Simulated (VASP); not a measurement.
Calculation: optB86b-vdW, VASP's PBE PAW potentials (set 64) (plane waves; VASP 6.6.1).

Input for VASP

POSCAR:
```
Mg2Sn
1
    0.0000000000     3.3808743676     3.3808743676
    3.3808743676     0.0000000000     3.3808743676
    3.3808743676     3.3808743676     0.0000000000
Mg Sn
2 1
Direct
  0.2500000000   0.2500000000   0.2500000000
  0.7500000000   0.7500000000   0.7500000000
  1.0000000000   0.0000000000   1.0000000000
```

**KPOINTS**
```
Automatic mesh
0
Gamma
8 8 8
0 0 0
```

**INCAR**
```
SYSTEM = Mg2Sn
PREC = Accurate
ENCUT = 520
EDIFF = 1E-7
NELM = 100
ALGO = Normal
LREAL = .FALSE.
LASPH = .TRUE.
ISMEAR = 1
SIGMA = 0.1
GGA = MK
PARAM1 = 0.1234
PARAM2 = 1.0
LUSE_VDW = .TRUE.
AGGAC = 0.0
LMAXMIX = 4
LWAVE = .FALSE.
LCHARG = .FALSE.
ISIF = 2
```

POTCAR, in this order: Mg Sn_d (PBE.64 set). Program: vasp_std.

The resulting files:

### OSZICAR
```
       N       E                     dE             d eps       ncg     rms          rms(c)
DAV:   1     0.945329054899E+02    0.94533E+02   -0.85749E+03   754   0.145E+03
DAV:   2     0.491666509177E+01   -0.89616E+02   -0.87699E+02   774   0.312E+02
DAV:   3    -0.167674176659E+01   -0.65934E+01   -0.65369E+01   987   0.839E+01
DAV:   4    -0.183946683154E+01   -0.16273E+00   -0.16270E+00   906   0.144E+01
DAV:   5    -0.184599328427E+01   -0.65265E-02   -0.65263E-02  1045   0.260E+00    0.326E+00
DAV:   6    -0.159535592476E+01    0.25064E+00   -0.31133E-01   889   0.252E+00    0.182E+00
DAV:   7    -0.153722426432E+01    0.58132E-01   -0.24620E-01   914   0.333E+00    0.476E-01
DAV:   8    -0.154008805837E+01   -0.28638E-02   -0.15620E-02   900   0.173E+00    0.177E-01
DAV:   9    -0.154044986672E+01   -0.36181E-03   -0.13217E-03   919   0.496E-01    0.302E-02
DAV:  10    -0.154045484933E+01   -0.49826E-05   -0.10312E-04   887   0.689E-02    0.113E-02
DAV:  11    -0.154046624397E+01   -0.11395E-04   -0.30515E-05   789   0.518E-02    0.736E-03
DAV:  12    -0.154046625467E+01   -0.10709E-07   -0.80730E-07   990   0.129E-02
   1 F= -.15404663E+01 E0= -.15406518E+01  d E =0.556727E-03
```

OUTCAR:
```
------------------------ aborting loop because EDIFF is reached ----------------------------------------
  FORCE on cell =-STRESS in cart. coord.  units (eV):
  Direction    XX          YY          ZZ          XY          YZ          ZX
  --------------------------------------------------------------------------------------
  Total       -0.0043999     -0.0043999     -0.0043999     -0.0000000      0.0000000      0.0000000
  in kB       -0.0912080     -0.0912080     -0.0912080     -0.0000000      0.0000000      0.0000000
  external PRESSURE =      -0.0912080 kB  Pullay stress =       0.0000000 kB
  volume of cell :       77.29
      direct lattice vectors                 reciprocal lattice vectors
     0.000000000  3.380874368  3.380874368    -0.147890736  0.147890736  0.147890736
     3.380874368  0.000000000  3.380874368     0.147890736 -0.147890736  0.147890736
     3.380874368  3.380874368  0.000000000     0.147890736  0.147890736 -0.147890736
  FREE ENERGIE OF THE ION-ELECTRON SYSTEM (eV)
  ---------------------------------------------------
  free  energy   TOTEN  =        -1.5404662547 eV

  energy  without entropy=       -1.5410229818  energy(sigma->0) =       -1.54065183
```
(Selected blocks of OUTCAR.)

The compound is Mg2Sn in the antifluorite structure. It was relaxed first.
